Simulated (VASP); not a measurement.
Here is the system:

```xyz
2
Lattice="0.0000 3.2677 3.2677 3.2677 0.0000 3.2677 3.2677 3.2677 0.0000" Properties=species:S:1:pos:R:3 pbc="T T T"
Te     3.2677     3.2677     3.2677
Pb     0.0000     3.2677     3.2677
```

Calculation: r2SCAN meta-GGA, VASP's PBE PAW potentials (set 64) (plane waves; VASP 6.6.1). Numerical set-up: 480 eV cut-off, 8×8×8 Γ-centred mesh, Gaussian smearing of 0.050 eV, potentials Te Pb_d.

Unless said otherwise, spin-orbit coupling is left out, though it shifts the bands of the heavy elements here.

Each row applies one change to this cell, which was relaxed at other settings and keeps the small stress of the first row; at a fixed cut-off the stress holds a Pulay part, so it need not integrate to ΔE exactly. Stress is in GPa, positive when the cell is compressed; gaps are those on the k-mesh, and 0.00 means metallic.

| change | ΔE (meV/atom) | σxx | σyy | σzz | largest shear component, with its sign (GPa) | gap (eV) |
|---|---|---|---|---|---|---|
| none | 0.0 | 0.00 | 0.00 | 0.00 | 0.00 | 1.09 |
| biaxial strain of +0.5 % in the xy plane | 0.6 | -0.59 | -0.59 | -0.07 | 0.00 | 1.11 |
| biaxial strain of -0.5 % in the xy plane | 0.7 | 0.62 | 0.62 | 0.06 | 0.00 | 1.07 |
| biaxial strain of +1.0 % in the xy plane | 2.4 | -1.18 | -1.18 | -0.19 | 0.00 | 1.13 |
| biaxial strain of -1.0 % in the xy plane | … | … | … | … | … | … |
| biaxial strain of -1.5 % in the xy plane | … | … | … | … | … | … |
| biaxial strain of -2.0 % in the xy plane | 11.6 | 2.79 | 2.79 | 0.26 | 0.00 | 0.98 |

### Question
Complete the blanks.

### Answer

- biaxial strain of -1.5 % in the xy plane, ΔE (meV/atom): 6.4
- biaxial strain of -1.5 % in the xy plane, σxx: 1.99
- biaxial strain of -1.5 % in the xy plane, σyy: 1.99
- biaxial strain of -1.5 % in the xy plane, σzz: 0.17
- biaxial strain of -1.5 % in the xy plane, largest shear component, with its sign (GPa): 0.00
- biaxial strain of -1.5 % in the xy plane, gap (eV): 1.01
- biaxial strain of -1.0 % in the xy plane, ΔE (meV/atom): 2.8
- biaxial strain of -1.0 % in the xy plane, σxx: 1.29
- biaxial strain of -1.0 % in the xy plane, σyy: 1.29
- biaxial strain of -1.0 % in the xy plane, σzz: 0.12
- biaxial strain of -1.0 % in the xy plane, largest shear component, with its sign (GPa): 0.00
- biaxial strain of -1.0 % in the xy plane, gap (eV): 1.04

Failed runs are left out, and for metals the shear rows, which the mesh's noise covers.

The compound is PbTe in the rock salt structure.
